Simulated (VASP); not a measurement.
# MgAu (P1) in VASP: notebook, part 2 of 2

VASP 6.6.1.

## 4. Single point, PBE

INCAR

```
SYSTEM = MgAu
ALGO     = Normal         ! electronic algorithm
EDIFF    = 1E-6           ! SCF threshold, eV
ENCUT    = 520            ! plane-wave cutoff, eV
GGA      = PE             ! functional
ISIF     = 2              ! what is computed and relaxed
ISMEAR   = 0              ! smearing method
LASPH    = .TRUE.         ! aspherical terms in the spheres
LCHARG   = .FALSE.        ! write CHGCAR
LREAL    = Auto         
LWAVE    = .FALSE.        ! write WAVECAR
NBANDS   = 66             ! bands
NELM     = 100            ! most SCF steps
PREC     = Accurate       ! precision mode
SIGMA    = 0.1            ! smearing width, eV
```

KPOINTS

```
k-points
0
G
  2 2 2
  0 0 0
```

POSCAR

```
MgAu
1.0
    6.5564520000      0.1775420000      0.0549330000
    0.1775420000      6.5419020000     -0.0438030000
    0.0549330000     -0.0438030000      6.5881190000
Au Mg
8 8
Direct
   -0.0044984391      0.0255106805      0.0136454058
    0.9846875416      0.5002584976      1.0037774033
    0.4951907859      0.9701286836      0.0494929177
    0.5192639015      1.0121742369      0.5017879222
    0.4918673597      0.4704038087      0.9814106801
    0.5171521581      0.5135202762      0.4802993099
    0.9953989548      1.0045865923      0.5008140648
    0.0097633688      0.4829687807      0.4987293263
    0.2537831965      0.2525079608      0.2412736524
    0.2787440180      0.7348087080      0.2477530507
    0.7207428813      0.2779791127      0.2307889020
    0.7636698117      0.2762087317      0.7516590240
    0.8504736484      0.7320733693      0.2833374657
    0.7431808891      0.7322111356      0.7827161119
    0.3011670810      0.2295864476      0.7807192863
    0.2617749869      0.7644899911      0.7292116110
```

Potentials or basis: VASP PAW PBE potentials, release 64 (Au, Mg).

On the command line:

```sh
$ cat potpaw_PBE.64/Au/POTCAR potpaw_PBE.64/Mg/POTCAR > POTCAR
$ mpirun -np 1 vasp_std > vasp.out
```

OUTCAR:

```text
SYSTEM = MgAu
   EDIFF = 1E-6
   ENCUT = 520
   GGA = PE
   ISIF = 2
   ISMEAR = 0
   LASPH = .TRUE.
   LREAL = Auto
   NELM = 100
   PREC = Accurate

 ion  position               nearest neighbor table
   1  0.996  0.026  0.014-  11 2.75   9 2.76  12 2.81  13 2.83  15 2.90  16 2.99  14 3.01  10 3.04
                             2 3.11   7 3.21   3 3.29   3 3.33   7 3.38   2 3.44
   2  0.985  0.500  0.004-  13 2.49  14 2.61  12 2.69  11 2.76   9 2.84  10 3.00  15 3.01   1 3.11
                            16 3.14   5 3.25   8 3.27   5 3.32   8 3.33   1 3.44
   3  0.495  0.970  0.049-  10 2.51   9 2.66  15 2.75  14 2.78  11 2.83  16 2.98   4 3.00  13 3.17
                             1 3.29   5 3.30   5 3.31   1 3.33  12 3.37
   4  0.519  0.012  0.502-  15 2.66  16 2.83  11 2.87   9 2.89  12 2.93  14 2.97  10 2.98   3 3.00
                            13 3.09   7 3.12   6 3.27   6 3.29   7 3.44
   5  0.492  0.470  0.981-  15 2.45  11 2.54  12 2.59  10 2.76   9 2.76  14 2.77  16 2.93   2 3.25
                             3 3.30   6 3.30   3 3.31   6 3.32   2 3.32  13 3.59
   6  0.517  0.514  0.480-  11 2.55  10 2.60  16 2.78  12 2.85  14 2.91   9 2.95  13 2.97  15 3.11
                             8 3.23   4 3.27   4 3.29   5 3.30   5 3.32   8 3.35
   7  0.995  0.005  0.501-  13 2.51  16 2.76  12 2.78   9 2.95  10 2.97  11 3.07  14 3.11   4 3.12
                             8 3.14  15 3.16   1 3.21   1 3.38   8 3.41   4 3.44
[... 763 lines left out ...]

------------------------ aborting loop because EDIFF is reached ----------------------------------------

  FORCE on cell =-STRESS in cart. coord.  units (eV):
  Direction    XX          YY          ZZ          XY          YZ          ZX
  --------------------------------------------------------------------------------------
  -------------------------------------------------------------------------------------
  Total       10.8661104     13.9365063     11.3873408     -2.8882843      1.7832546     -0.7544679
  in kB       61.6624318     79.0861533     64.6202827    -16.3902841     10.1195196     -4.2814148
  external PRESSURE =      68.4562892 kB  Pullay stress =       0.0000000 kB

 VOLUME and BASIS-vectors are now :
 -----------------------------------------------------------------------------
  energy-cutoff  :      520.00
  volume of cell :      282.33
      direct lattice vectors                 reciprocal lattice vectors
     6.556452000  0.177542000  0.054933000     0.152644826 -0.004151366 -0.001300383
     0.177542000  6.541902000 -0.043803000    -0.004151366  0.152980450  0.001051749
     0.054933000 -0.043803000  6.588119000    -0.001300383  0.001051749  0.151806229

 POSITION                                       TOTAL-FORCE (eV/Angst)
 -----------------------------------------------------------------------------------
      6.53224      0.34303      0.14347         0.170224     -0.449997     -0.339406
      6.54508      3.44730      0.05707         1.212380     -0.459670     -0.556467
      3.42165      6.43224      0.31077         0.876837      0.073592     -0.713068
      3.43425      0.14985      3.33383         0.266873     -0.306688     -0.100563
      3.36233      3.12167      6.47207        -0.211913      1.633322      0.369769
      3.50824      3.43018      3.17018        -0.104952      0.125955      0.791469
[... 8 lines left out ...]
      2.05824      1.52120      5.14996        -1.309701     -0.428360     -1.079220
      1.89210      5.01575      4.78503        -0.337109     -0.139477      0.418075
 -----------------------------------------------------------------------------------
    total drift:                                0.002059     -0.000320     -0.001762

  FREE ENERGIE OF THE ION-ELECTRON SYSTEM (eV)
  ---------------------------------------------------
  free  energy   TOTEN  =       -46.1285295864 eV

  energy  without entropy=      -46.1061948765  energy(sigma->0) =      -46.11736223
```

OSZICAR:

```text
N       E                     dE             d eps       ncg     rms          rms(c)
DAV:   1     0.554667841975E+03    0.55467E+03   -0.47369E+04  1056   0.141E+03
DAV:   2    -0.270711872565E+02   -0.58174E+03   -0.54945E+03  1188   0.276E+02
DAV:   3    -0.499043467029E+02   -0.22833E+02   -0.22427E+02  1182   0.486E+01
DAV:   4    -0.501794565750E+02   -0.27511E+00   -0.27427E+00  1200   0.561E+00
DAV:   5    -0.501829177036E+02   -0.34611E-02   -0.34599E-02  1184   0.676E-01    0.151E+01
DAV:   6    -0.464151451895E+02    0.37678E+01   -0.17481E+01  1120   0.182E+01    0.725E+00
DAV:   7    -0.462319935725E+02    0.18315E+00   -0.39839E-01  1144   0.271E+00    0.420E+00
DAV:   8    -0.461289044645E+02    0.10309E+00   -0.81231E-02  1146   0.112E+00    0.405E-01
DAV:   9    -0.461285221155E+02    0.38235E-03   -0.27232E-03  1208   0.244E-01    0.175E-01
DAV:  10    -0.461285383795E+02   -0.16264E-04   -0.32997E-04  1158   0.725E-02    0.527E-02
DAV:  11    -0.461285297448E+02    0.86346E-05   -0.29130E-05  1184   0.346E-02    0.103E-02
DAV:  12    -0.461285295864E+02    0.15847E-06   -0.31891E-06   828   0.139E-02
   1 F= -.46128530E+02 E0= -.46117362E+02  d E =-.223347E-01
```

Run time: 1.8 min. Hardware: 1 thread of AMD EPYC 9R45 (Zen 5), shared host; peak memory 0.36 GiB.

Results:

- Free energy: -46.1285 eV
- Pressure: 6.8 GPa
- Largest force: 3.078 eV/Å
- Band gap on the k mesh: none (metal or under the smearing width)

Forces on the atoms (eV/Å):
```
Au   0.170 -0.450 -0.339
Au   1.212 -0.460 -0.556
Au   0.877  0.074 -0.713
Au   0.267 -0.307 -0.101
Au  -0.212  1.633  0.370
Au  -0.105  0.126  0.791
Au   0.423  0.671  0.429
Au   0.942 -0.999  1.325
Mg  -0.261 -0.170  0.694
Mg  -0.523  0.179  0.188
Mg   1.117 -1.116  0.469
Mg   0.186 -1.134 -0.497
Mg  -2.584  1.477 -0.785
Mg   0.138  1.042 -0.615
Mg  -1.310 -0.428 -1.079
Mg  -0.337 -0.139  0.418
```

Levels at points of the mesh, in eV from the Fermi level:
```tsv
k point	band 50	band 51	band 52	band 53	band 54	band 55
(0.00, 0.00, 0.00)	-1.07	-1.02	-0.92	-0.65	-0.49	-0.41
(0.50, 0.00, 0.00)	-2.15	-0.12	-0.09	0.33	0.37	0.50
(0.00, 0.50, 0.00)	-2.02	-0.40	-0.08	0.11	0.34	0.54
(0.50, 0.50, 0.00)	-1.27	-1.02	-0.83	1.64	1.78	1.99
(0.00, 0.00, 0.50)	-2.10	-0.24	-0.06	0.02	0.26	0.68
(0.50, 0.00, 0.50)	-1.13	-1.00	-0.91	1.59	1.77	1.94
(0.00, 0.50, 0.50)	-1.08	-0.95	-0.65	1.51	1.79	1.80
(0.50, 0.50, 0.50)	2.42	2.47	2.60	2.70	2.76	2.82
```

Caveat: the k mesh is coarse (spacing up to 0.48 Å⁻¹), so the values aren't converged; forces of over 1 eV/Å show positions far from the minimum, so gaps and moduli don't describe the material at rest.

## 5. Molecular dynamics, PBE

INCAR

```
SYSTEM = MgAu
PREC     = Accurate       ! precision mode
ENCUT    = 520            ! plane-wave cutoff, eV
EDIFF    = 1E-5           ! SCF threshold, eV
ISMEAR   = 0              ! smearing method
SIGMA    = 0.1            ! smearing width, eV
LREAL    = Auto         
LASPH    = .True.         ! aspherical terms in the spheres
NELM     = 100            ! most SCF steps
ALGO     = Fast           ! electronic algorithm
ISIF     = 2              ! what is computed and relaxed
LWAVE    = .False.        ! write WAVECAR
LCHARG   = .False.        ! write CHGCAR
GGA      = PE             ! functional
NBANDS   = 66             ! bands
IBRION   = 0              ! ionic algorithm
NSW      = 40             ! ionic steps
POTIM    = 1.0            ! step
TEBEG    = 2000.0       
TEEND    = 2000.0       
ISYM     = 0            
NELMIN   = 4            
RANDOM_SEED= 139194 0 0   
MDALGO   = 2            
SMASS    = 0
```

KPOINTS

```
Automatic mesh
0
Gamma
  2 2 2
  0 0 0
```

POSCAR

```
MgAu
1.0
    6.5564520000      0.1775420000      0.0549330000
    0.1775420000      6.5419020000     -0.0438030000
    0.0549330000     -0.0438030000      6.5881190000
Au Mg
8 8
Direct
    0.0115430000      0.0255900000      0.0447920000
    0.9952010000      0.5176770000      0.9730930000
    0.5153030000      0.9639220000      0.0145030000
    0.4878730000      0.9978890000      0.5131400000
    0.4958590000      0.4881110000      0.9936740000
    0.5356920000      0.5135170000      0.4955310000
    0.9975360000      0.9992820000      0.5033170000
    0.0071680000      0.4622270000      0.4954070000
    0.2132080000      0.2456630000      0.2551840000
    0.2294680000      0.7670660000      0.2248350000
    0.7707690000      0.2437570000      0.2600920000
    0.7565190000      0.2899140000      0.7514060000
    0.7617840000      0.7640410000      0.2595630000
    0.6952850000      0.7520710000      0.7761370000
    0.2294030000      0.2582080000      0.7386930000
    0.2144240000      0.7710170000      0.7531850000
```

Potentials or basis: VASP PAW PBE potentials, release 64 (Au, Mg).

On the command line:

```sh
$ cat potpaw_PBE.64/Au/POTCAR potpaw_PBE.64/Mg/POTCAR > POTCAR
$ mpirun -np 1 vasp_std > vasp.out
```

OUTCAR:

```text
SYSTEM = MgAu
   PREC = Accurate
   ENCUT = 520
   EDIFF = 1E-5
   ISMEAR = 0
   LREAL = Auto
   LASPH = .True.
   NELM = 100
   ISIF = 2
   GGA = PE
   IBRION = 0
   NSW = 40
   POTIM = 1.0
   TEBEG = 2000.0
   ISYM = 0
   NELMIN = 4

 ion  position               nearest neighbor table
   1  0.012  0.026  0.045-   9 2.44  10 2.48  11 2.48  16 2.80  13 2.81  15 2.94   7 3.03  12 3.07
                             2 3.26   3 3.31   3 3.31  14 3.33   2 3.36   7 3.57
   2  0.995  0.518  0.973-  12 2.66  16 2.68  15 2.68  14 2.78  10 2.84  13 2.84   9 2.93  11 3.04
                             8 3.16   1 3.26   5 3.28   5 3.29   1 3.36   8 3.47
   3  0.515  0.964  0.015-  14 2.34  13 2.62  10 2.71  16 2.96  11 3.02   9 3.04   5 3.12  15 3.22
                            12 3.23   4 3.29   1 3.31   1 3.31   4 3.32   5 3.43
   4  0.488  0.998  0.513-  14 2.71  15 2.74  13 2.81  16 2.86   9 2.94  10 3.01  11 3.02  12 3.10
                             6 3.17   7 3.22   3 3.29   3 3.32   7 3.34   6 3.41
   5  0.496  0.488  0.994-  12 2.60  14 2.65  10 2.86  15 2.91  11 2.96  16 3.02   9 3.03  13 3.12
                             3 3.12   2 3.28   2 3.29   6 3.30   6 3.32   3 3.43
   6  0.536  0.514  0.496-  12 2.65  14 2.67  11 2.73  13 2.75   8 3.09  16 3.10  15 3.12  10 3.13
                             4 3.17   9 3.24   5 3.30   5 3.32   4 3.41   8 3.50
   7  0.998  0.999  0.503-  16 2.62  11 2.69   9 2.74  10 2.75  13 2.76  15 2.81  12 2.88   1 3.03
                             8 3.03  14 3.18   4 3.22   4 3.34   8 3.51   1 3.57
   8  0.007  0.462  0.495-   9 2.45  15 2.53  12 2.64  11 2.67  13 2.95  16 3.02   7 3.03   6 3.09
                            10 3.10   2 3.16  14 3.25   2 3.47   6 3.50   7 3.51
   9  0.213  0.246  0.255-   1 2.44   8 2.45   7 2.74  11 2.90   2 2.93   4 2.94   5 3.03   3 3.04
                            10 3.13  15 3.19   6 3.24  15 3.41  10 3.43  11 3.66
  10  0.229  0.767  0.225-   1 2.48   3 2.71   7 2.75   2 2.84   5 2.86   4 3.01  13 3.07   8 3.10
                            16 3.11   6 3.13   9 3.13   9 3.43  16 3.48  13 3.50
  11  0.771  0.244  0.260-   1 2.48   8 2.67   7 2.69   6 2.73   9 2.90   5 2.96   4 3.02   3 3.02
                             2 3.04  13 3.14  12 3.25  12 3.37  13 3.40   9 3.66
  12  0.757  0.290  0.751-   5 2.60   8 2.64   6 2.65   2 2.66   7 2.88  14 3.03   1 3.07  15 3.10
                             4 3.10   3 3.23  11 3.25  11 3.37  15 3.48  14 3.57
  13  0.762  0.764  0.260-   3 2.62   6 2.75   7 2.76   4 2.81   1 2.81   2 2.84   8 2.95  10 3.07
                             5 3.12  11 3.14  14 3.22  11 3.40  14 3.43  10 3.50
  14  0.695  0.752  0.776-   3 2.34   5 2.65   6 2.67   4 2.71   2 2.78  12 3.03  16 3.16   7 3.18
                            13 3.22   8 3.25   1 3.33  16 3.41  13 3.43  12 3.57
  15  0.229  0.258  0.739-   8 2.53   2 2.68   4 2.74   7 2.81   5 2.91   1 2.94  12 3.10   6 3.12
                             9 3.19  16 3.20   3 3.22  16 3.35   9 3.41  12 3.48
  16  0.214  0.771  0.753-   7 2.62   2 2.68   1 2.80   4 2.86   3 2.96   8 3.02   5 3.02   6 3.10
                            10 3.11  14 3.16  15 3.20  15 3.35  14 3.41  10 3.48

IMPORTANT INFORMATION: All symmetrisations will be switched off!
NOSYMM: (Re-)initialisation of all symmetry stuff for point group C_1.

----------------------------------------------------------------------------------------

                                     Primitive cell

  volume of cell :     282.3346

  direct lattice vectors                    reciprocal lattice vectors
     6.556452000  0.177542000  0.054933000     0.152644826 -0.004151366 -0.001300383
     0.177542000  6.541902000 -0.043803000    -0.004151366  0.152980450  0.001051749
     0.054933000 -0.043803000  6.588119000    -0.001300383  0.001051749  0.151806229

  length of vectors
     6.559085426  6.544457322  6.588493629     0.152706803  0.153040381  0.151815442

  position of ions in fractional coordinates (direct lattice)
     0.011543000  0.025590000  0.044792000
     0.995201000  0.517677000  0.973093000
     0.515303000  0.963922000  0.014503000
     0.487873000  0.997889000  0.513140000
     0.495859000  0.488111000  0.993674000
     0.535692000  0.513517000  0.495531000
[... 106 lines left out ...]
  Fermi-wavevector in a.u.,A,eV,Ry     =   1.173540  2.217669 18.737894  1.377196
  Thomas-Fermi vector in A             =   2.309951
   LORBIT       =      0    0 simple, 1 ext, 2 COOP (PROOUT), +10 PAW based schemes
   GGA     = PE    functional components
   LHFCALC =     F    Hartree Fock is set to
   AEXX    =    0.0000 exact exchange contribution
   IVDW    =     0    specifies the selected vdW correction
   LEPSILON=     F    determine dielectric tensor
   LRPA    =     F    only Hartree local field effects (RPA)
 molecular dynamics for ions
 non-spin polarized calculation
 RMM-DIIS sequential band-by-band and
 Gauss-broadening in eV      SIGMA  =   0.10
  energy-cutoff  :      520.00
  volume of cell :      282.33
 maximum number of plane-waves:      7612
 NGX is ok and might be reduce to    50
   NGX = 25   NGY = 25   NGZ = 25

--------------------------------------- Ionic step        1  -------------------------------------------

 number of electron     103.9999995 magnetization

 Free energy of the ion-electron system (eV)
  ---------------------------------------------------
  ext. energy  EPLUGINS =         0.00000000
  ---------------------------------------------------
  free energy    TOTEN  =       -45.77196331 eV

  energy without entropy =      -45.74797993  energy(sigma->0) =      -45.75997162

------------------------ aborting loop because EDIFF is reached ----------------------------------------

  FORCE on cell =-STRESS in cart. coord.  units (eV):
  Direction    XX          YY          ZZ          XY          YZ          ZX
  --------------------------------------------------------------------------------------
  -------------------------------------------------------------------------------------
  Total       13.6590893     14.6790084     13.4663199     -6.0070023      3.8195655     -1.5890830
  in kB       77.5118817     83.2996654     76.4179641    -34.0882211     21.6750694     -9.0176446
  external PRESSURE =      79.0765037 kB  Pullay stress =       0.0000000 kB
[... 157 lines left out ...]
  ENERGY OF THE ELECTRON-ION-THERMOSTAT SYSTEM (eV)
  ---------------------------------------------------
% ion-electron   TOTEN  =       -45.857665  see above
  kinetic energy EKIN   =         3.961283
  kin. lattice  EKIN_LAT=         0.000000  (temperature 2043.04 K)
  nose potential ES     =         0.001650
  nose kinetic   EPS    =         0.000025
  ---------------------------------------------------
  total energy   ETOTAL =       -41.894708 eV

[... ionic steps 4 to 37 ...]

--------------------------------------- Ionic step       38  -------------------------------------------

 number of electron     103.9999999 magnetization

------------------------ aborting loop because EDIFF is reached ----------------------------------------
[... 115 lines left out ...]
--------------------------------------- Ionic step       40  -------------------------------------------

 number of electron     103.9999997 magnetization

 Free energy of the ion-electron system (eV)
  ---------------------------------------------------
  ext. energy  EPLUGINS =         0.00000000
  ---------------------------------------------------
  free energy    TOTEN  =       -45.30205574 eV

  energy without entropy =      -45.27789831  energy(sigma->0) =      -45.28997703

 E-fermi :   6.5328     XC(G=0): -10.8573

 val. band max:        6.5198992524   @ k =   0.0000   0.0000   0.5000
 cond. band min:       6.5424208695   @ k =   0.5000   0.0000   0.0000
 fundamental gap:      0.0225216170
 Fermi energy:         6.5328216646

 k-point     1 :       0.0000    0.0000    0.0000
  band No.  band energies     occupation
      1      -2.4443      2.00000
      2      -0.2907      2.00000
      3      -0.2065      2.00000
      4      -0.1613      2.00000
      5       0.0710      2.00000
      6       0.2233      2.00000
[... 525 lines left out ...]
     63       9.9600      0.00000
     64      10.0731      0.00000
 [bands above 64 left out]

------------------------ aborting loop because EDIFF is reached ----------------------------------------

  FORCE on cell =-STRESS in cart. coord.  units (eV):
  Direction    XX          YY          ZZ          XY          YZ          ZX
  --------------------------------------------------------------------------------------
  -------------------------------------------------------------------------------------
  Total       14.7297336     15.2228549     14.1771986     -3.7595169      1.5653222     -2.0228944
  in kB       83.5875179     86.3858564     80.4520211    -21.3343091      8.8828082    -11.4794147
  external PRESSURE =      83.4751318 kB  Pullay stress =       0.0000000 kB
[... 37 lines left out ...]
  ENERGY OF THE ELECTRON-ION-THERMOSTAT SYSTEM (eV)
  ---------------------------------------------------
% ion-electron   TOTEN  =       -45.302056  see above
  kinetic energy EKIN   =         4.117780
  kin. lattice  EKIN_LAT=         0.000000  (temperature 2123.76 K)
  nose potential ES     =        -0.751384
  nose kinetic   EPS    =         0.040066
  ---------------------------------------------------
  total energy   ETOTAL =       -41.895594 eV
```

Wall time 31 min (1 thread of AMD EPYC 9R45 (Zen 5), shared host); peak memory 0.54 GiB.

Caveat: the k mesh is coarse (spacing up to 0.48 Å⁻¹), so the values aren't converged.
